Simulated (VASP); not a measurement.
Method: PBE GGA, VASP's PBE PAW potentials (set 64) (plane waves; VASP).

The input files of a VASP run:

### POSCAR
```
KZnF3
1
    4.1288031458     0.0000000000     0.0000000000
    0.0000000000     4.1288031458     0.0000000000
    0.0000000000     0.0000000000     4.1288031458
K Zn F
1 1 3
Direct
  0.0000000000   0.0000000000   0.0000000000
  0.5000000000   0.5000000000   0.5000000000
  0.5000000000   0.0000000000   0.5000000000
  0.0000000000   0.5000000000   0.5000000000
  0.5000000000   0.5000000000   0.0000000000
```

**KPOINTS**
```
kpoints
0
gamma
  7 7 7
0 0 0
```

**INCAR**
```
SYSTEM = KZnF3
PREC = Accurate; ENCUT = 520; LREAL = .FALSE.
LASPH = .TRUE.; NBANDS = 75
EDIFF = 1E-7; NELM = 100; ALGO = Normal
LMAXMIX = 4
ISMEAR = 0; SIGMA = 0.01
GGA = PE
LWAVE = .FALSE.; LCHARG = .FALSE.; NEDOS = 1001
LOPTICS = .TRUE.; CSHIFT = 0.1
```

POTCAR, in this order: K_sv Zn F (PBE.64 set). Program: vasp_std.

Output

File OSZICAR:
```
       N       E                     dE             d eps       ncg     rms          rms(c)
DAV:   1     0.393883957350E+03    0.39388E+03   -0.17257E+04  3283   0.660E+02
DAV:   2     0.138139181214E+02   -0.38007E+03   -0.33047E+03  3128   0.217E+02
DAV:   3    -0.218492585737E+02   -0.35663E+02   -0.34721E+02  3481   0.634E+01
DAV:   4    -0.226583133953E+02   -0.80905E+00   -0.80631E+00  3688   0.920E+00
DAV:   5    -0.226666281739E+02   -0.83148E-02   -0.83129E-02  3496   0.868E-01    0.111E+01
DAV:   6    -0.203816660420E+02    0.22850E+01   -0.12074E+00  3752   0.137E+01    0.681E+00
DAV:   7    -0.203637160608E+02    0.17950E-01   -0.55014E-01  3680   0.257E+00    0.391E+00
DAV:   8    -0.203328946118E+02    0.30821E-01   -0.66960E-02  3456   0.188E+00    0.488E-01
DAV:   9    -0.203311158028E+02    0.17788E-02   -0.96462E-03  4032   0.597E-01    0.154E-01
DAV:  10    -0.203318703519E+02   -0.75455E-03   -0.44936E-03  3368   0.297E-01    0.763E-02
DAV:  11    -0.203319203624E+02   -0.50010E-04   -0.13503E-04  3424   0.127E-01    0.392E-02
DAV:  12    -0.203319204787E+02   -0.11630E-06   -0.32994E-05  3384   0.364E-02    0.204E-02
DAV:  13    -0.203319187815E+02    0.16972E-05   -0.87837E-06  3440   0.120E-02    0.739E-03
DAV:  14    -0.203319185582E+02    0.22332E-06   -0.13492E-07  3728   0.248E-03    0.362E-03
DAV:  15    -0.203319182576E+02    0.30057E-06   -0.66409E-08  3104   0.456E-03    0.170E-04
DAV:  16    -0.203319182636E+02   -0.59890E-08   -0.38279E-08  2304   0.706E-04
   1 F= -.20331918E+02 E0= -.20331918E+02  d E =-.223527E-38
 imaginary and real dielectric function
```

OUTCAR:
```
------------------------ aborting loop because EDIFF is reached ----------------------------------------
  FORCE on cell =-STRESS in cart. coord.  units (eV):
  Direction    XX          YY          ZZ          XY          YZ          ZX
  --------------------------------------------------------------------------------------
  Total        0.0722647      0.0722647      0.0722647     -0.0000000      0.0000000      0.0000000
  in kB        1.6449936      1.6449936      1.6449936     -0.0000000      0.0000000      0.0000000
  external PRESSURE =       1.6449936 kB  Pullay stress =       0.0000000 kB
  volume of cell :       70.38
      direct lattice vectors                 reciprocal lattice vectors
     4.128803146  0.000000000  0.000000000     0.242200939  0.000000000  0.000000000
     0.000000000  4.128803146  0.000000000     0.000000000  0.242200939  0.000000000
     0.000000000  0.000000000  4.128803146     0.000000000  0.000000000  0.242200939
 POSITION                                       TOTAL-FORCE (eV/Angst)
 -----------------------------------------------------------------------------------
      0.00000      0.00000      0.00000         0.000000      0.000000      0.000000
      2.06440      2.06440      2.06440         0.000000      0.000000      0.000000
      2.06440      0.00000      2.06440         0.000000      0.000000      0.000000
      0.00000      2.06440      2.06440         0.000000      0.000000      0.000000
      2.06440      2.06440      0.00000         0.000000      0.000000      0.000000
 -----------------------------------------------------------------------------------
    total drift:                                0.000000     -0.000000     -0.000000
  FREE ENERGIE OF THE ION-ELECTRON SYSTEM (eV)
  ---------------------------------------------------
  free  energy   TOTEN  =       -20.3319182636 eV

  energy  without entropy=      -20.3319182636  energy(sigma->0) =      -20.33191826

 plasma frequency squared (from intraband transitions) (eV^2)
  --------------------------------------------------------------------------------------
       0.000      -0.000       0.000
      -0.000       0.000      -0.000
       0.000      -0.000       0.000

 plasma frequency squared (from interband transitions, int dw w eps(2)(w)) (eV^2)
  --------------------------------------------------------------------------------------
     432.728       0.000      -0.000      -0.000       0.000      -0.000
      -0.000       0.000     432.728       0.000      -0.000       0.000
       0.000       0.000      -0.000      -0.000     432.728       0.000
```
(Selected blocks of OUTCAR.)

**OUTCAR**
```
 val. band max:       -1.4350694684   @ k =   0.4286   0.4286   0.0000

 cond. band min:       2.3166775063   @ k =   0.0000   0.0000   0.0000


 Fermi energy:        -1.3452829618

 k-point     1 :       0.0000    0.0000    0.0000
  band No.  band energies     occupation
      1     -28.2404      2.00000
      2     -22.4716      2.00000
      3     -21.9210      2.00000
      4     -21.9210      2.00000
      5     -11.7185      2.00000
      6     -11.7185      2.00000
      7     -11.7185      2.00000
      8      -5.0209      2.00000
      9      -5.0209      2.00000
     10      -5.0209      2.00000
     11      -4.6392      2.00000
     12      -4.6392      2.00000
     13      -4.6392      2.00000
     14      -4.3502      2.00000
     15      -4.3502      2.00000
     16      -3.0320      2.00000
     17      -3.0320      2.00000
     18      -3.0320      2.00000
     19      -2.8630      2.00000
     20      -2.8630      2.00000
     21      -2.8630      2.00000
     22       2.3167      0.00000
     23       7.5965      0.00000
     24       7.5965      0.00000
     25       7.9304      0.00000
     26       9.8367      0.00000
     27       9.8367      0.00000
     28       9.8367      0.00000
     29      12.4785      0.00000
     30      12.4785      0.00000
     31      12.4785      0.00000
     32      17.9159      0.00000
     33      17.9159      0.00000
     34      17.9159      0.00000
     35      18.8947      0.00000
     36      18.8947      0.00000
     37      19.7829      0.00000
     38      19.7829      0.00000
     39      19.7829      0.00000
     40      21.1133      0.00000
     41      21.1133      0.00000
     42      21.1133      0.00000
     43      22.8690      0.00000
     44      27.3016      0.00000
     45      27.3016      0.00000
     46      27.3016      0.00000
     47      28.0163      0.00000
     48      28.0163      0.00000
     49      28.0163      0.00000
     50      28.4875      0.00000
     51      28.4875      0.00000
...
```

The compound is KZnF3 in the cubic perovskite structure. It was relaxed first, which changed the volume by +6 %. The 7×7×7 mesh has no points on the zone boundary (such as M and R), so the valence band maximum printed is only the highest level on the mesh, and the gap read from it is an upper bound to this functional's gap.
